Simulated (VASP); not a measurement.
# GaBAs2 (Cm) in VASP: a series of runs

The runs below take GaBAs2 through band structure, with PBEsol.

All numbers are computed with VASP 6.6.1; they aren't measurements. Logs are shortened: lines on timing, memory, paths and dates and some standing lists are left out, and cuts for length are marked.

## (1) The crystal as given

Symmetry: Cm, No. 8, monoclinic system. Conventional cell: a = 12.344 Å, b = 3.722 Å, c = 6.447 Å, α = 90.00°, β = 100.02°, γ = 90.00°. Ga (site symmetry m) is surrounded by 4 As at 2.28 Å. Ga (site symmetry m) has 4 As at 2.28 Å as nearest neighbours. Around B (site symmetry m) lie 4 As at 2.28 Å. Around B (site symmetry m) lie 4 As at 2.28 Å. As (site symmetry m) has 3 Ga at 2.28 Å and 1 B at 2.28 Å as nearest neighbours. Around As (site symmetry m) lie 3 B at 2.28 Å and 1 Ga at 2.28 Å. As (site symmetry m) has 2 Ga at 2.28 Å and 2 B at 2.28 Å as nearest neighbours. Around As (site symmetry m) lie 2 B at 2.28 Å and 2 Ga at 2.28 Å.

The cell comes from a database or a generator and needn't be the stable form of this composition.

## (2) Band structure, PBEsol

The input, POSCAR:

```
GaBAs2
1.0
    2.6317955300      5.2635910500      2.6317955300
   -2.6317955300     -2.6317955300      5.2635910500
    5.2635910500     -5.2635910500      0.0000000000
Ga B As
4 4 8
Direct
    0.0000000000      0.0000000000      0.5000000000
    0.5000000000      0.2500000000      0.8750000000
    0.0000000000      0.0000000000      0.0000000000
    0.5000000000      0.2500000000      0.3750000000
    0.0000000000      0.5000000000      0.7500000000
    0.0000000000      0.5000000000      0.2500000000
    0.5000000000      0.7500000000      0.6250000000
    0.5000000000      0.7500000000      0.1250000000
    0.1250000000      0.1875000000      0.7812500000
    0.1250000000      0.1875000000      0.2812500000
    0.1250000000      0.6875000000      0.5312500000
    0.6250000000      0.4375000000      0.6562500000
    0.6250000000      0.9375000000      0.9062500000
    0.1250000000      0.6875000000      0.0312500000
    0.6250000000      0.4375000000      0.1562500000
    0.6250000000      0.9375000000      0.4062500000
```

The input, INCAR.step1:

```
PREC = Accurate
ENCUT = 520
EDIFF = 1E-7
ISMEAR = 0
SIGMA = 0.02
LREAL = F
LASPH = T
NELM = 80
ALGO = Normal
ISIF = 2
LWAVE = F
LCHARG = T
GGA = PS
NBANDS = 66
KPAR = 8
```

The input, KPOINTS.step1:

```
Automatic mesh
0
Gamma
  4 4 4
```

The input, INCAR.step2:

```
PREC = Accurate
ENCUT = 520
EDIFF = 1E-7
ISMEAR = 0
SIGMA = 0.05
LREAL = F
LASPH = T
NELM = 80
ALGO = Normal
ISIF = 2
LWAVE = F
LCHARG = F
GGA = PS
NBANDS = 66
ICHARG = 11
KPAR = 8
```

The input, KPOINTS.step2:

```
path XGY,LGZ,NGM,RG
20
line-mode
reciprocal
 0.0000000000  0.0000000000 -0.5000000000  X
 0.0000000000  0.0000000000  0.0000000000  G

 0.0000000000  0.0000000000  0.0000000000  G
 0.0000000000  0.5000000000  0.0000000000  Y

 0.0000000000  0.5000000000 -0.5000000000  L
 0.0000000000  0.0000000000  0.0000000000  G

 0.0000000000  0.0000000000  0.0000000000  G
 0.5000000000 -0.5000000000  0.0000000000  Z

 0.5000000000 -0.5000000000 -0.5000000000  N
 0.0000000000  0.0000000000  0.0000000000  G

 0.0000000000  0.0000000000  0.0000000000  G
 0.5000000000  0.0000000000  0.0000000000  M

 0.5000000000  0.0000000000 -0.5000000000  R
 0.0000000000  0.0000000000  0.0000000000  G
```

Potentials or basis: VASP PAW PBE potentials, release 64 (Ga_d, B, As).

Command:

```sh
> cat potpaw_PBE.64/Ga_d/POTCAR potpaw_PBE.64/B/POTCAR potpaw_PBE.64/As/POTCAR > POTCAR
> cp INCAR.step1 INCAR
> cp KPOINTS.step1 KPOINTS
> mpirun -np 8 vasp_std > vasp.out
> cp INCAR.step2 INCAR
> cp KPOINTS.step2 KPOINTS
> mpirun -np 8 vasp_std > vasp.out
```

OUTCAR:

```text
PREC = Accurate
   ENCUT = 520
   EDIFF = 1E-7
   ISMEAR = 0
   LREAL = F
   LASPH = T
   NELM = 80
   ISIF = 2
   GGA = PS
   ICHARG = 11

 ion  position               nearest neighbor table
   1  0.000  0.000  0.500-  10 2.28   9 2.28  11 2.28  16 2.28
   2  0.500  0.250  0.875-  12 2.28  15 2.28  13 2.28   9 2.28
   3  0.000  0.000  0.000-   9 2.28  10 2.28  13 2.28  14 2.28
   4  0.500  0.250  0.375-  15 2.28  12 2.28  10 2.28  16 2.28
   5  0.000  0.500  0.750-  11 2.28  14 2.28  12 2.28   9 2.28
   6  0.000  0.500  0.250-  14 2.28  11 2.28  10 2.28  15 2.28
[... 8 lines left out ...]
  15  0.625  0.438  0.156-   4 2.28   2 2.28   6 2.28   8 2.28
  16  0.625  0.938  0.406-   7 2.28   8 2.28   1 2.28   4 2.28

  LATTYP: Found a triclinic cell.
 ALAT       =     7.4438418497
 B/A-ratio  =     2.1794494729
 C/A-ratio  =     2.5000000009
 COS(alpha) =     0.0229415723
 COS(beta)  =     0.5999999994
 COS(gamma) =     0.8029550684

  Lattice vectors:

 A1 = (  -5.2635910500,   5.2635910500,   0.0000000000)
 A2 = ( -15.7907731600,   2.6317955200,   2.6317955200)
 A3 = (   2.6317955400,  18.4225686800,   0.0000000100)

Analysis of symmetry for initial positions (statically):
=====================================================================
 Subroutine PRICEL returns following result:

  LATTYP: Found a base centered monoclinic cell.
 ALAT       =    12.3442152178
 B/A-ratio  =     0.3015113443
 C/A-ratio  =     0.5222329677
 COS(beta)  =    -0.1740776564

  Lattice vectors:

 A1 = (   5.2635910550,   2.6317955250,   2.6317955300)
 A2 = (   2.6317955300,   5.2635910500,   2.6317955300)
 A3 = (  -2.6317955300,  -2.6317955300,   5.2635910500)

   2 primitive cells build up your supercell.

 Routine SETGRP: Setting up the symmetry group for a
 triclinic supercell.

 Subroutine GETGRP returns: Found  1 space group operations
 (whereof  1 operations were pure point group operations)
 out of a pool of  2 trial point group operations.

The static configuration has the point symmetry C_1 .

Analysis of symmetry for dynamics (positions and initial velocities):
=====================================================================
 Subroutine PRICEL returns following result:

  LATTYP: Found a base centered monoclinic cell.
 ALAT       =    12.3442152178
 B/A-ratio  =     0.3015113443
 C/A-ratio  =     0.5222329677
 COS(beta)  =    -0.1740776564

  Lattice vectors:

 A1 = (   5.2635910550,   2.6317955250,   2.6317955300)
 A2 = (   2.6317955300,   5.2635910500,   2.6317955300)
 A3 = (  -2.6317955300,  -2.6317955300,   5.2635910500)

   2 primitive cells build up your supercell.

 Routine SETGRP: Setting up the symmetry group for a
 triclinic supercell.

 Subroutine GETGRP returns: Found  1 space group operations
 (whereof  1 operations were pure point group operations)
 out of a pool of  2 trial point group operations.

The dynamic configuration has the point symmetry C_1 .

 Subroutine INISYM returns: Found  1 space group operations
 (whereof  1 operations are pure point group operations),
 and found     2 'primitive' translations

----------------------------------------------------------------------------------------

                                     Primitive cell

  volume of cell :     145.8298

  direct lattice vectors                    reciprocal lattice vectors
     5.263591055  2.631795525  2.631795530     0.237480455 -0.142488273  0.047496091
     2.631795530  5.263591050  2.631795530    -0.142488273  0.237480455  0.047496091
    -2.631795530 -2.631795530  5.263591050    -0.047496091 -0.047496091  0.142488273

  length of vectors
     6.446556150  6.446556148  6.446556148     0.280990664  0.280990664  0.157526713

  position of ions in fractional coordinates (direct lattice)
     0.000000000  1.000000000  1.000000000
     0.750000000  0.750000000  0.250000000
     0.500000000  0.500000000  0.500000000
     0.250000000  0.250000000  0.750000000
     0.562500000  0.562500000  0.187500000
     0.062500000  0.062500000  0.687500000
     0.312500000  0.312500000  0.437500000
[... 45 lines left out ...]
   GGA     = PS    functional components
   LHFCALC =     F    Hartree Fock is set to
   AEXX    =    0.0000 exact exchange contribution
   IVDW    =     0    specifies the selected vdW correction
   LEPSILON=     F    determine dielectric tensor
   LRPA    =     F    only Hartree local field effects (RPA)
 non-spin polarized calculation
 Gauss-broadening in eV      SIGMA  =   0.05
  energy-cutoff  :      520.00
  volume of cell :      291.66
 maximum number of plane-waves:      7897
 NGX is ok and might be reduce to    48

 number of electron     104.0000035 magnetization

 Free energy of the ion-electron system (eV)
  ---------------------------------------------------
  ext. energy  EPLUGINS =         0.00000000
  ---------------------------------------------------
  free energy    TOTEN  =       -77.75138060 eV

  energy without entropy =      -77.75138060  energy(sigma->0) =      -77.75138060

 E-fermi :   4.9819     XC(G=0): -10.1559

 val. band max:        4.7130990501   @ k =   0.0000   0.0000   0.0000
 cond. band min:       5.7238218450   @ k =   0.5000   0.0000   0.0000
 fundamental gap:      1.0107227949
 Fermi energy:         4.9819317478

 k-point     1 :       0.0000    0.0000   -0.5000
  band No.  band energies     occupation
      1     -10.6701      2.00000
      2     -10.6701      2.00000
      3     -10.6065      2.00000
      4     -10.6065      2.00000
      5     -10.5573      2.00000
      6     -10.5573      2.00000
[... 56 lines left out ...]
     63       8.7675      0.00000
     64       8.7678      0.00000

 k-point     2 :       0.0000    0.0000   -0.4737
  band No.  band energies     occupation
      1     -10.6705      2.00000
      2     -10.6699      2.00000
      3     -10.6070      2.00000
      4     -10.6060      2.00000
      5     -10.5587      2.00000
      6     -10.5562      2.00000
[... 1463 lines left out ...]
     63       8.1689      0.00000
     64       8.3915      0.00000

 k-point    24 :       0.0000    0.0789    0.0000
  band No.  band energies     occupation
      1     -10.6809      2.00000
      2     -10.6736      2.00000
      3     -10.6156      2.00000
      4     -10.6008      2.00000
      5     -10.5839      2.00000
      6     -10.5595      2.00000
[... 56 lines left out ...]
     63       8.2113      0.00000
     64       8.3907      0.00000

 [... further k-points ...]

 [bands above 64 left out]

------------------------ aborting loop because EDIFF is reached ----------------------------------------

  FORCE on cell =-STRESS in cart. coord.  units (eV):
  Direction    XX          YY          ZZ          XY          YZ          ZX
  --------------------------------------------------------------------------------------
  -------------------------------------------------------------------------------------
  Total        9.2819077      3.5073307      0.7529182     -8.1773867      0.8372673     -2.2251948
  in kB       50.9884036     19.2668575      4.1360135    -44.9209264      4.5993694    -12.2236864
  external PRESSURE =      24.7970915 kB  Pullay stress =       0.0000000 kB

 VOLUME and BASIS-vectors are now :
 -----------------------------------------------------------------------------
  energy-cutoff  :      520.00
  volume of cell :      291.66
      direct lattice vectors                 reciprocal lattice vectors
     2.631795530  5.263591050  2.631795530     0.094992182  0.094992182  0.094992182
    -2.631795530 -2.631795530  5.263591050    -0.047496091 -0.047496091  0.142488273
     5.263591050 -5.263591050  0.000000000     0.118740228 -0.071244137  0.023748046

 POSITION                                       TOTAL-FORCE (eV/Angst)
 -----------------------------------------------------------------------------------
      2.63180     -2.63180      0.00000        -0.032978     -0.145558     -0.127940
      5.26359     -2.63180      2.63180        -0.050205     -0.158116      0.043521
      0.00000      0.00000      0.00000        -0.032978     -0.145558     -0.127940
      2.63180     -0.00000      2.63180        -0.050205     -0.158116      0.043521
      2.63180     -5.26359      2.63180         0.004503     -0.149006     -0.189119
     -0.00000     -2.63180      2.63180         0.004503     -0.149006     -0.189119
[... 8 lines left out ...]
      1.31590      1.31590      3.94769         0.038119      0.170466      3.753309
      1.31590     -1.31590      6.57949        -0.035485      0.103375     -3.424492
 -----------------------------------------------------------------------------------
    total drift:                               -0.005745     -0.037852     -0.031439

  FREE ENERGIE OF THE ION-ELECTRON SYSTEM (eV)
  ---------------------------------------------------
  free  energy   TOTEN  =       -77.7513805965 eV

  energy  without entropy=      -77.7513805965  energy(sigma->0) =      -77.75138060
```

It took 9.3 min on 8 MPI ranks of AMD EPYC 7R13 (Zen 3), shared host; peak memory 1.8 GiB.

Results:

* Band gap on the k mesh: 1.01 eV
* Band gap along the path: 1.01 eV

Levels at the corners of the path, in eV from the valence-band top:
```csv
point,band 50,band 51,band 52,band 53,band 54,band 55
X,-1.70,-0.75,-0.75,2.37,2.37,2.86
Γ,-0.07,-0.03,0.00,1.16,1.52,2.17
Γ,-0.07,-0.03,0.00,1.16,1.52,2.17
Y,-1.49,-1.43,-1.38,1.13,1.18,1.22
L,-1.36,-1.15,-1.15,2.30,2.30,2.56
Γ,-0.07,-0.03,0.00,1.16,1.52,2.17
Γ,-0.07,-0.03,0.00,1.16,1.52,2.17
Z,-1.49,-1.14,-0.81,1.13,1.18,1.22
N,-2.24,-1.97,-1.97,1.82,1.82,2.12
Γ,-0.07,-0.03,0.00,1.16,1.52,2.17
Γ,-0.07,-0.03,0.00,1.16,1.52,2.17
M,-0.95,-0.94,-0.85,1.01,1.13,1.20
R,-1.97,-1.51,-1.51,1.98,1.98,2.39
Γ,-0.07,-0.03,0.00,1.16,1.52,2.17
```

Caveat: the log is that of the step along the path at fixed density, whose energy, stress, charges and moments have no meaning; the PAW data sets were made with another functional, which shifts forces and pressure a little. As with any semilocal functional, this PBEsol gap is likely too small.

## (3) Band structure, PBEsol

This run uses another cell than the first one, of 17.71 Å³/atom, 0.971 times its volume.

The input, POSCAR:

```
GaBAs2                                  
1.0
    2.5748486892      5.1575508777      2.6124109388
   -2.6114188016     -2.6114218001      5.3277335325
    5.1659390768     -5.1657270098      0.0001154055
  Ga              B               As            
     4     4     8
Direct
     0.9918573535247144    0.9936871568199501    0.4979533927433992
     0.5083123793626488    0.2539225591679016    0.8770788785117868
     0.9918573535247144    0.9936871568199501    0.9979533927433990
     0.5083123793626488    0.2539225591679016    0.3770788785117867
     0.0093878111567182    0.5146877376826398    0.7523561295649176
     0.0093878111567182    0.5146877376826398    0.2523561295649176
     0.4926834175118537    0.7309961867377769    0.6232032745178816
     0.4926834175118537    0.7309961867377769    0.1232032745178818
     0.1072093563939297    0.2225098702624018    0.7767790611714621
     0.1072093563939297    0.2225098702624018    0.2767790611714619
     0.1423222376976633    0.6657556431197390    0.5355824007082514
     0.6591656228528749    0.4707433068390201    0.6647713036507801
     0.5890618214995968    0.8976975393705708    0.8972755591315212
     0.1423222376976633    0.6657556431197390    0.0355824007082516
     0.6591656228528749    0.4707433068390201    0.1647713036507799
     0.5890618214995968    0.8976975393705708    0.3972755591315212
```

The input, INCAR.step1:

```
PREC = Accurate
ENCUT = 520
EDIFF = 1E-7
ISMEAR = 0
SIGMA = 0.02
LREAL = False
LASPH = True
NELM = 100
ALGO = Normal
ISIF = 2
LWAVE = False
LCHARG = True
GGA = PS
KPAR = 8
```

KPOINTS.step1 is that of step 2.

The input, INCAR.step2:

```
PREC = Accurate
ENCUT = 520
EDIFF = 1E-7
ISMEAR = 0
SIGMA = 0.05
LREAL = False
LASPH = True
NELM = 100
ALGO = Normal
ISIF = 2
LWAVE = False
LCHARG = False
GGA = PS
ICHARG = 11
KPAR = 8
```

KPOINTS.step2 is that of step 2.

Potentials or basis: VASP PAW PBE potentials, release 64 (Ga_d, B, As).

Command:

```sh
> cat potpaw_PBE.64/Ga_d/POTCAR potpaw_PBE.64/B/POTCAR potpaw_PBE.64/As/POTCAR > POTCAR
> cp INCAR.step1 INCAR
> cp KPOINTS.step1 KPOINTS
> mpirun -np 8 vasp_std > vasp.out
> cp INCAR.step2 INCAR
> cp KPOINTS.step2 KPOINTS
> mpirun -np 8 vasp_std > vasp.out
```

Wall time 6.6 min (8 MPI ranks of Intel Xeon 6975P-C (Granite Rapids), shared host); peak memory 1.6 GiB.

Results (log left out):

```
Band gap on the k mesh  : 0.52 eV
Band gap along the path : 0.52 eV
```

Levels at the corners of the path, in eV from the valence-band top:
| point | band 49 | band 50 | band 51 | band 52 | band 53 | band 54 | band 55 | band 56 |
| --- | --- | --- | --- | --- | --- | --- | --- | --- |
| X | -2.04 | -2.04 | -1.16 | -1.16 | 2.05 | 2.05 | 2.33 | 2.33 |
| Γ | -1.11 | -0.60 | -0.56 | 0.00 | 0.57 | 1.18 | 1.68 | 1.80 |
| Γ | -1.11 | -0.60 | -0.56 | 0.00 | 0.57 | 1.18 | 1.68 | 1.80 |
| Y | -1.81 | -1.79 | -1.33 | -0.92 | 0.52 | 0.78 | 0.91 | 1.19 |
| L | -1.88 | -1.88 | -1.44 | -1.44 | 1.80 | 1.80 | 2.07 | 2.07 |
| Γ | -1.11 | -0.60 | -0.56 | 0.00 | 0.57 | 1.18 | 1.68 | 1.80 |
| Γ | -1.11 | -0.60 | -0.56 | 0.00 | 0.57 | 1.18 | 1.68 | 1.80 |
| Z | -1.94 | -1.79 | -1.31 | -0.45 | 0.52 | 0.78 | 0.89 | 0.91 |
| N | -2.51 | -2.51 | -1.90 | -1.90 | 1.42 | 1.42 | 2.02 | 2.02 |
| Γ | -1.11 | -0.60 | -0.56 | 0.00 | 0.57 | 1.18 | 1.68 | 1.80 |
| Γ | -1.11 | -0.60 | -0.56 | 0.00 | 0.57 | 1.18 | 1.68 | 1.80 |
| M | -1.60 | -1.38 | -0.87 | -0.49 | 0.53 | 0.91 | 0.99 | 1.47 |
| R | -2.23 | -2.23 | -1.80 | -1.80 | 1.65 | 1.65 | 2.15 | 2.15 |
| Γ | -1.11 | -0.60 | -0.56 | 0.00 | 0.57 | 1.18 | 1.68 | 1.80 |

Caveat: the log is that of the step along the path at fixed density, whose energy, stress, charges and moments have no meaning; the PAW data sets were made with another functional, which shifts forces and pressure a little.

## (4) Band structure, PBEsol

This run uses another cell than the first one, of 16.07 Å³/atom, 0.882 times its volume.

The input, POSCAR:

```
GaBAs2                                  
1.0
    2.5078784989      5.0116149827      2.5220607831
   -2.5339212443     -2.5338973071      5.1267307463
    5.0099632440     -5.0089569496      0.0004870724
  Ga              B               As            
     4     4     8
Direct
     0.9920001282488634    0.9924513395816115    0.4979204258379310
     0.5076737884613790    0.2514752628670332    0.8769493384516932
     0.9920001282488634    0.9924513395816115    0.9979204258379311
     0.5076737884613790    0.2514752628670332    0.3769493384516933
     0.0097107444269468    0.5183320368384933    0.7524619341057759
     0.0097107444269468    0.5183320368384933    0.2524619341057760
     0.4930416453868950    0.7308770548427381    0.6233122518918163
     0.4930416453868950    0.7308770548427381    0.1233122518918166
     0.1064854162990586    0.2237936705653587    0.7765285471593187
     0.1064854162990586    0.2237936705653587    0.2765285471593190
     0.1428443121298233    0.6663754495072712    0.5357347027699926
     0.6596979138615457    0.4702283348870933    0.6649279363237323
     0.5885460511854879    0.8964668509104006    0.8971648634597396
     0.1428443121298233    0.6663754495072712    0.0357347027699925
     0.6596979138615457    0.4702283348870933    0.1649279363237321
     0.5885460511854879    0.8964668509104006    0.3971648634597396
```

The input, INCAR.step1:

```
PREC = Accurate
ENCUT = 200
EDIFF = 1E-6
ISMEAR = 0
SIGMA = 0.02
LREAL = F
LASPH = T
NELM = 60
ALGO = Normal
ISIF = 2
LWAVE = F
LCHARG = T
GGA = PS
NBANDS = 66
KPAR = 8
```

The input, KPOINTS.step1:

```
regular mesh
0
Gamma
  4 4 4
```

The input, INCAR.step2:

```
PREC = Accurate
ENCUT = 200
EDIFF = 1E-6
ISMEAR = 0
SIGMA = 0.05
LREAL = F
LASPH = T
NELM = 60
ALGO = Normal
ISIF = 2
LWAVE = F
LCHARG = F
GGA = PS
NBANDS = 66
ICHARG = 11
KPAR = 8
```

KPOINTS.step2: that of step 3 with these lines changed.

```diff
@@ -1,3 +1,3 @@
 path XGY,LGZ,NGM,RG
-20
+15
 line-mode
```

Command:

```sh
> cat potpaw_PBE.64/Ga_d/POTCAR potpaw_PBE.64/B/POTCAR potpaw_PBE.64/As/POTCAR > POTCAR
> cp INCAR.step1 INCAR
> cp KPOINTS.step1 KPOINTS
> mpirun -np 8 vasp_std > vasp.out
> cp INCAR.step2 INCAR
> cp KPOINTS.step2 KPOINTS
> mpirun -np 8 vasp_std > vasp.out
```

Wall time 84 s (8 MPI ranks of Intel Xeon Platinum 8488C (Sapphire Rapids), shared host); peak memory 0.4 GiB.

The run converged, but a check on its numbers failed (symmetry, net force, bounds or a known fault of this set-up), so they aren't taken as properties of the crystal.

Caveat: the cutoff lies under the usual one of these potentials, so the numbers hold a large basis-set error; the log is that of the step along the path at fixed density, whose energy, stress, charges and moments have no meaning; the PAW data sets were made with another functional, which shifts forces and pressure a little.
